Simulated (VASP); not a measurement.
Calculation: MS2 meta-GGA, VASP's PBE PAW potentials (set 64) (plane waves; VASP).

Input for VASP

### KPOINTS
```
Automatic mesh
0
Gamma
  12 12 7
0 0 0
```

POSCAR:
```
Lu
1
    1.6961551240    -2.9378269345     0.0000000000
    1.6961551240     2.9378269345     0.0000000000
    0.0000000000     0.0000000000     5.2809896481
Lu
2
Direct
  0.3333330000   0.6666670000   0.2500000000
  0.6666670000   0.3333330000   0.7500000000
```

**INCAR**
```
# general
SYSTEM =Lu
PREC   =Accurate
ENCUT  =520
LREAL  =.False.   # projection in real space or not
LASPH  =.True.

# electronic loop
EDIFF  =1E-7
NELM   =100
ALGO   =Normal   # blocked Davidson
LMAXMIX=6   # l cut-off of mixed one-centre charges
LMIXTAU=.True.

# smearing
ISMEAR =1
SIGMA  =0.1

# functional
METAGGA=MS2

# ions
IBRION =2   # conjugate gradients
NSW    =30   # most ionic steps
ISIF   =4
EDIFFG =-0.01   # ionic stop

# output
LWAVE  =.False.
LCHARG =.False.
```

POTCAR, in this order: Lu_3 (PBE.64 set). Program: vasp_std.

The resulting files:

File OSZICAR:
```
       N       E                     dE             d eps       ncg     rms          rms(c)
DAV:   1     0.833837821767E+02    0.83384E+02   -0.87900E+03  3197   0.156E+03
DAV:   2     0.238017052733E+02   -0.59582E+02   -0.58085E+02  3374   0.780E+02
DAV:   3     0.211479893241E+02   -0.26537E+01   -0.25058E+01  3580   0.781E+01
DAV:   4     0.210525395811E+02   -0.95450E-01   -0.92392E-01  3569   0.994E+00
DAV:   5     0.210498559456E+02   -0.26836E-02   -0.26681E-02  3353   0.212E+00    0.364E+01
DAV:   6     0.234108258456E+02    0.23610E+01   -0.42687E+00  3029   0.372E+01    0.158E+01
DAV:   7     0.239187112515E+02    0.50789E+00   -0.98769E-01  3350   0.237E+01    0.153E+00
DAV:   8     0.240102726748E+02    0.91561E-01   -0.82516E-01  3314   0.152E+01    0.375E+00
DAV:   9     0.237359626005E+02   -0.27431E+00   -0.57134E-01  3274   0.154E+01    0.377E+00
DAV:  10     0.237528069032E+02    0.16844E-01   -0.46713E-02  3149   0.376E+00    0.153E+00
DAV:  11     0.237537829765E+02    0.97607E-03   -0.35570E-03  3239   0.912E-01    0.995E-01
DAV:  12     0.237528079182E+02   -0.97506E-03   -0.19178E-03  3219   0.708E-01    0.543E-01
DAV:  13     0.237524205040E+02   -0.38741E-03   -0.13807E-03  3199   0.519E-01    0.109E-01
DAV:  14     0.237522494481E+02   -0.17106E-03   -0.13640E-04  2713   0.153E-01    0.142E-01
DAV:  15     0.237522513401E+02    0.18920E-05   -0.47983E-06  3230   0.353E-02    0.135E-01
DAV:  16     0.237521964610E+02   -0.54879E-04   -0.58245E-05  3234   0.116E-01    0.479E-02
DAV:  17     0.237521913315E+02   -0.51295E-05   -0.29175E-05  3154   0.726E-02    0.745E-03
DAV:  18     0.237521820435E+02   -0.92880E-05   -0.18400E-05  3154   0.574E-02    0.909E-03
DAV:  19     0.237521841155E+02    0.20720E-05   -0.42998E-06  3169   0.292E-02    0.411E-03
DAV:  20     0.237521833046E+02   -0.81092E-06   -0.33494E-06  3043   0.191E-02    0.996E-03
DAV:  21     0.237521822677E+02   -0.10369E-05   -0.51889E-06  2838   0.262E-02    0.106E-02
DAV:  22     0.237521818359E+02   -0.43176E-06   -0.19073E-06  2780   0.156E-02    0.465E-03
DAV:  23     0.237521816149E+02   -0.22101E-06   -0.28803E-07  2709   0.720E-03    0.244E-03
DAV:  24     0.237521816567E+02    0.41780E-07   -0.11718E-08  1468   0.347E-03
   1 F= 0.23752182E+02 E0= 0.23752689E+02  d E =0.237522E+02
       N       E                     dE             d eps       ncg     rms          rms(c)
DAV:   1     0.237520324547E+02   -0.14916E-03   -0.69794E-03  3049   0.124E+00    0.640E-02
DAV:   2     0.237521127669E+02    0.80312E-04   -0.18911E-04  3329   0.189E-01    0.353E-02
DAV:   3     0.237521234036E+02    0.10637E-04   -0.65823E-05  3494   0.852E-02    0.229E-02
DAV:   4     0.237521323211E+02    0.89175E-05   -0.97879E-06  3233   0.557E-02    0.406E-03
DAV:   5     0.237521222967E+02   -0.10024E-04   -0.10414E-05  3049   0.449E-02    0.395E-03
DAV:   6     0.237521219803E+02   -0.31639E-06   -0.17733E-07  1724   0.935E-03    0.110E-03
DAV:   7     0.237521220144E+02    0.34120E-07   -0.91074E-08  1688   0.132E-02
   2 F= 0.23752122E+02 E0= 0.23752673E+02  d E =-.596423E-04
```

### OUTCAR
```
------------------------ aborting loop because EDIFF is reached ----------------------------------------
  FORCE on cell =-STRESS in cart. coord.  units (eV):
  Direction    XX          YY          ZZ          XY          YZ          ZX
  --------------------------------------------------------------------------------------
  Total        1.2395051      1.2395052      1.2174686      0.0000000      0.0000000      0.0000000
  in kB       37.7330417     37.7330440     37.0622051      0.0000000      0.0000000      0.0000000
  external PRESSURE =      37.5094302 kB  Pullay stress =       0.0000000 kB
  volume of cell :       52.63
      direct lattice vectors                 reciprocal lattice vectors
     1.697217634 -2.939667260 -0.000000000     0.294599814 -0.170087277  0.000000000
     1.697217634  2.939667260 -0.000000000     0.294599814  0.170087277  0.000000000
     0.000000000  0.000000000  5.274379589     0.000000000 -0.000000000  0.189595759
 POSITION                                       TOTAL-FORCE (eV/Angst)
 -----------------------------------------------------------------------------------
      1.69722      0.97989      1.31859        -0.000000     -0.000000      0.000000
      1.69722     -0.97989      3.95578         0.000000      0.000000      0.000000
 -----------------------------------------------------------------------------------
    total drift:                                0.000000      0.000068     -0.000011
  FREE ENERGIE OF THE ION-ELECTRON SYSTEM (eV)
  ---------------------------------------------------
  free  energy   TOTEN  =        23.7521220144 eV

  energy  without entropy=       23.7537755985  energy(sigma->0) =       23.75267321

 reached required accuracy - stopping structural energy minimisation
```
(Selected blocks of OUTCAR.)

CONTCAR:
```
Lu
   1.00000000000000
     1.6972176337724889   -2.9396672604473091   -0.0000000000000000
     1.6972176337724889    2.9396672604473091   -0.0000000000000000
     0.0000000000000000    0.0000000000000000    5.2743795891075385
  Lu
     2
Direct
     0.3333330000000032    0.6666669999999968    0.2500000000000000
     0.6666669999999968    0.3333330000000032    0.7500000000000000
```

The compound is Lu in the hcp structure. This cell is one point of a volume scan, at 0.94 of the reference volume. Symmetry was kept, so distortions that lower it aren't found.
